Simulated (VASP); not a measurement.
# Mg3SbP (antiperovskite type (invented)) (Pm-3m) in VASP: a series of runs, part 3 of 3

VASP 6.6.1. Earlier steps stand in the parts before.

**4. Relaxation of cell and atoms, PBE**

This run uses another cell than the first one, of 23.28 Å³/atom, 0.860 times its volume.

Input file INCAR:

```
SYSTEM = Mg3SbP
ALGO = Normal
EDIFF = 1E-6
EDIFFG = -0.005
ENCUT = 600
GGA = PE
IBRION = 2
ISIF = 3
ISMEAR = 0
LASPH = .True.
LCHARG = .False.
LREAL = .False.
LWAVE = .False.
NELM = 60
NSW = 100
PREC = Accurate
SIGMA = 0.01
```

Input file KPOINTS:

```
k-points
0
Gamma
  8 8 8
  0 0 0
```

Input file POSCAR:

```
Mg3SbP
1.0
    4.8825498852      0.0000000000      0.0000000000
    0.0000000000      4.8825498852      0.0000000000
    0.0000000000      0.0000000000      4.8825498852
Sb P Mg
1 1 3
Direct
    0.0000000000      0.0000000000      0.0000000000
    0.5000000000      0.5000000000      0.5000000000
    0.5000000000      0.5000000000      0.0000000000
    0.5000000000      0.0000000000      0.5000000000
    0.0000000000      0.5000000000      0.5000000000
```

Potentials or basis: VASP PAW PBE potentials, release 64 (Sb, P, Mg).

On the command line:

```
> cat potpaw_PBE.64/Sb/POTCAR potpaw_PBE.64/P/POTCAR potpaw_PBE.64/Mg/POTCAR > POTCAR
> mpirun -np 1 vasp_std > vasp.out
```

OUTCAR:

```text
SYSTEM = Mg3SbP
   EDIFF = 1E-6
   EDIFFG = -0.005
   ENCUT = 600
   GGA = PE
   IBRION = 2
   ISIF = 3
   ISMEAR = 0
   LASPH = .True.
   LREAL = .False.
   NELM = 60
   NSW = 100
   PREC = Accurate

 ion  position               nearest neighbor table
   1  0.000  0.000  0.000-   3 3.45   4 3.45   5 3.45   4 3.45   5 3.45   3 3.45   5 3.45   5 3.45
                             3 3.45   4 3.45   4 3.45   3 3.45
   2  0.500  0.500  0.500-   3 2.44   4 2.44   5 2.44   3 2.44   4 2.44   5 2.44
   3  0.500  0.500  0.000-   2 2.44   2 2.44   4 3.45   5 3.45   1 3.45   4 3.45   5 3.45   1 3.45
                             4 3.45   4 3.45   1 3.45   5 3.45   5 3.45   1 3.45
   4  0.500  0.000  0.500-   2 2.44   2 2.44   3 3.45   5 3.45   1 3.45   3 3.45   1 3.45   3 3.45
                             5 3.45   3 3.45   1 3.45   5 3.45   1 3.45   5 3.45
   5  0.000  0.500  0.500-   2 2.44   2 2.44   3 3.45   4 3.45   1 3.45   3 3.45   1 3.45   4 3.45
                             1 3.45   1 3.45   3 3.45   4 3.45   3 3.45   4 3.45

  LATTYP: Found a simple cubic cell.
 ALAT       =     4.8825498852

  Lattice vectors:

 A1 = (   4.8825498852,   0.0000000000,   0.0000000000)
 A2 = (   0.0000000000,   4.8825498852,   0.0000000000)
 A3 = (   0.0000000000,   0.0000000000,   4.8825498852)

Analysis of symmetry for initial positions (statically):
=====================================================================
 Subroutine PRICEL returns:
 Original cell was already a primitive cell.

 Routine SETGRP: Setting up the symmetry group for a
 simple cubic supercell.

 Subroutine GETGRP returns: Found 48 space group operations
 (whereof 48 operations were pure point group operations)
 out of a pool of 48 trial point group operations.

The static configuration has the point symmetry O_h .

Analysis of symmetry for dynamics (positions and initial velocities):
=====================================================================
 Subroutine PRICEL returns:
 Original cell was already a primitive cell.

 Routine SETGRP: Setting up the symmetry group for a
 simple cubic supercell.

 Subroutine GETGRP returns: Found 48 space group operations
 (whereof 48 operations were pure point group operations)
 out of a pool of 48 trial point group operations.

The dynamic configuration has the point symmetry O_h .

 Subroutine INISYM returns: Found 48 space group operations
 (whereof 48 operations are pure point group operations),
 and found     1 'primitive' translations

----------------------------------------------------------------------------------------

                                     Primitive cell

  volume of cell :     116.3965

  direct lattice vectors                    reciprocal lattice vectors
     4.882549885  0.000000000  0.000000000     0.204811015  0.000000000  0.000000000
     0.000000000  4.882549885  0.000000000     0.000000000  0.204811015  0.000000000
     0.000000000  0.000000000  4.882549885     0.000000000  0.000000000  0.204811015

  length of vectors
     4.882549885  4.882549885  4.882549885     0.204811015  0.204811015  0.204811015

  position of ions in fractional coordinates (direct lattice)
[... 135 lines left out ...]
  energy without entropy =      -15.80607149  energy(sigma->0) =      -15.80607152

------------------------ aborting loop because EDIFF is reached ----------------------------------------

  FORCE on cell =-STRESS in cart. coord.  units (eV):
  Direction    XX          YY          ZZ          XY          YZ          ZX
  --------------------------------------------------------------------------------------
  -------------------------------------------------------------------------------------
  Total       -0.0726766     -0.0726766     -0.0726766     -0.0000000     -0.0000000     -0.0000000
  in kB       -1.0003806     -1.0003806     -1.0003806     -0.0000000     -0.0000000     -0.0000000
  external PRESSURE =      -1.0003806 kB  Pullay stress =       0.0000000 kB

 VOLUME and BASIS-vectors are now :
 -----------------------------------------------------------------------------
  energy-cutoff  :      600.00
  volume of cell :      116.40
      direct lattice vectors                 reciprocal lattice vectors
     4.882549885  0.000000000  0.000000000     0.204811015  0.000000000  0.000000000
     0.000000000  4.882549885  0.000000000     0.000000000  0.204811015  0.000000000
     0.000000000  0.000000000  4.882549885     0.000000000  0.000000000  0.204811015

 POSITION                                       TOTAL-FORCE (eV/Angst)
 -----------------------------------------------------------------------------------
      0.00000      0.00000      0.00000         0.000000      0.000000      0.000000
      2.44127      2.44127      2.44127         0.000000      0.000000      0.000000
      2.44127      2.44127      0.00000         0.000000      0.000000      0.000000
      2.44127      0.00000      2.44127         0.000000      0.000000      0.000000
      0.00000      2.44127      2.44127         0.000000      0.000000      0.000000
 -----------------------------------------------------------------------------------
    total drift:                                0.000000      0.000000     -0.000000

  FREE ENERGIE OF THE ION-ELECTRON SYSTEM (eV)
  ---------------------------------------------------
  free  energy   TOTEN  =       -15.8060715415 eV

  energy  without entropy=      -15.8060714903  energy(sigma->0) =      -15.80607152

--------------------------------------- Ionic step        2  -------------------------------------------

 number of electron      16.0000000 magnetization

 Free energy of the ion-electron system (eV)
  ---------------------------------------------------
  ext. energy  EPLUGINS =         0.00000000
  ---------------------------------------------------
  free energy    TOTEN  =       -15.80614090 eV

  energy without entropy =      -15.80614085  energy(sigma->0) =      -15.80614088

 E-fermi :   4.3131     XC(G=0):  -8.9602

 val. band max:        4.2863367387   @ k =   0.0000   0.0000   0.0000
 cond. band min:       4.3391807792   @ k =   0.0000   0.0000   0.0000
 fundamental gap:      0.0528440405
 Fermi energy:         4.3131193591

 k-point     1 :       0.0000    0.0000    0.0000
  band No.  band energies     occupation
      1      -7.0940      2.00000
      2      -3.9727      2.00000
      3       0.4957      2.00000
      4       0.4957      2.00000
      5       0.4957      2.00000
      6       4.2863      1.99985
      7       4.2863      1.99985
      8       4.2863      1.99985
      9       4.3392      0.00023
     10       4.3392      0.00023
     11       5.1154      0.00000
     12       8.5033      0.00000
[... 331 lines left out ...]
 k-point    24 :       0.5000    0.3750    0.1250
  band No.  band energies     occupation
      1      -6.5740      2.00000
      2      -3.9335      2.00000
      3      -0.7412      2.00000
      4      -0.7386      2.00000
      5       0.7783      2.00000
      6       2.7999      2.00000
      7       3.0474      2.00000
      8       3.6580      2.00000
      9       5.3499      0.00000
     10       5.9843      0.00000
     11       6.7623      0.00000
     12       7.1318      0.00000

 [... further k-points ...]
[... 5 lines left out ...]
  --------------------------------------------------------------------------------------
  -------------------------------------------------------------------------------------
  Total        0.0062704      0.0062704      0.0062704      0.0000000      0.0000000      0.0000000
  in kB        0.0864932      0.0864932      0.0864932      0.0000000      0.0000000      0.0000000
  external PRESSURE =       0.0864932 kB  Pullay stress =       0.0000000 kB

 VOLUME and BASIS-vectors are now :
 -----------------------------------------------------------------------------
  energy-cutoff  :      600.00
  volume of cell :      116.15
      direct lattice vectors                 reciprocal lattice vectors
     4.879126131 -0.000000000 -0.000000000     0.204954734  0.000000000 -0.000000000
    -0.000000000  4.879126131 -0.000000000     0.000000000  0.204954734  0.000000000
     0.000000000 -0.000000000  4.879126131     0.000000000  0.000000000  0.204954734

 POSITION                                       TOTAL-FORCE (eV/Angst)
 -----------------------------------------------------------------------------------
      0.00000      0.00000      0.00000        -0.000000      0.000000      0.000000
      2.43956      2.43956      2.43956        -0.000000     -0.000000      0.000000
      2.43956      2.43956     -0.00000         0.000000      0.000000      0.000000
      2.43956     -0.00000      2.43956        -0.000000      0.000000      0.000000
     -0.00000      2.43956      2.43956        -0.000000      0.000000      0.000000
 -----------------------------------------------------------------------------------
    total drift:                                0.000000      0.000000     -0.000000

  FREE ENERGIE OF THE ION-ELECTRON SYSTEM (eV)
  ---------------------------------------------------
  free  energy   TOTEN  =       -15.8061409036 eV

  energy  without entropy=      -15.8061408535  energy(sigma->0) =      -15.80614088

 reached required accuracy - stopping structural energy minimisation
```

CONTCAR:

```text
Mg3SbP
   1.00000000000000
     4.8791261306004197   -0.0000000000000000   -0.0000000000000000
    -0.0000000000000000    4.8791261306004197   -0.0000000000000000
     0.0000000000000000   -0.0000000000000000    4.8791261306004197
  Sb              P               Mg
     1     1     3
Direct
     0.0000000000000000    0.0000000000000000    0.0000000000000000
     0.5000000000000000    0.5000000000000000    0.5000000000000000
     0.5000000000000000    0.5000000000000000    0.0000000000000000
     0.5000000000000000    0.0000000000000000    0.5000000000000000
     0.0000000000000000    0.5000000000000000    0.5000000000000000

  0.00000000E+00  0.00000000E+00  0.00000000E+00
  0.00000000E+00  0.00000000E+00  0.00000000E+00
  0.00000000E+00  0.00000000E+00  0.00000000E+00
  0.00000000E+00  0.00000000E+00  0.00000000E+00
  0.00000000E+00  0.00000000E+00  0.00000000E+00
```

It took 80 s on 1 thread of Intel Xeon Platinum 8488C (Sapphire Rapids), shared host; peak memory 0.3 GiB.

What came out:

```yaml
Free_energy: -15.8061 eV
Relaxed_volume: 23.23 Å³/atom
Relaxed_cell: a = 4.879 Å, b = 4.879 Å, c = 4.879 Å, α = 90.00°, β = 90.00°, γ = 90.00°
Space_group_after_relaxing_to_0.05_Å: Pm-3m (No. 221)
Energy_gained_by_relaxing: 0.0 meV/atom
Ionic_steps: 2
Pressure_after_relaxing: 0.0 GPa
Band_gap_on_the_k_mesh: 0.05 eV, direct
```

Final structure:
```xyz
5
Lattice="4.8791 0.0000 0.0000 0.0000 4.8791 0.0000 0.0000 0.0000 4.8791" Properties=species:S:1:pos:R:3 pbc="T T T"
Sb    0.0000    0.0000    0.0000
P     2.4396    2.4396    2.4396
Mg    2.4396    2.4396    0.0000
Mg    2.4396    0.0000    2.4396
Mg    0.0000    2.4396    2.4396
```

Caveat: spin-orbit coupling is left out, which moves the levels of the heavy elements.

**5. The runs side by side**

```tsv
task	cell	k mesh	cutoff (eV)	smearing	gap on the mesh (eV)	pressure (GPa)
single point	a = 5.135 Å, 5 atoms	4 × 4 × 4	520	gaussian 0.1 eV	-	-5.8
single point	a = 4.883 Å, 5 atoms	8 × 8 × 8	520	gaussian 0.01 eV	0.05	-0.1
relaxation of cell and atoms	relaxed from a = 4.883 Å, 5 atoms	8 × 8 × 8	600	gaussian 0.01 eV	0.05	0.0
```

Alike in all rows: level PBE; potentials or basis VASP PAW PBE potentials, release 64 (Sb, P, Mg); no spin polarisation.

Caveats: spin-orbit coupling is left out, which moves the levels of the heavy elements.

Total energies depend on the potentials used, so only differences within one code and one set of settings carry meaning.
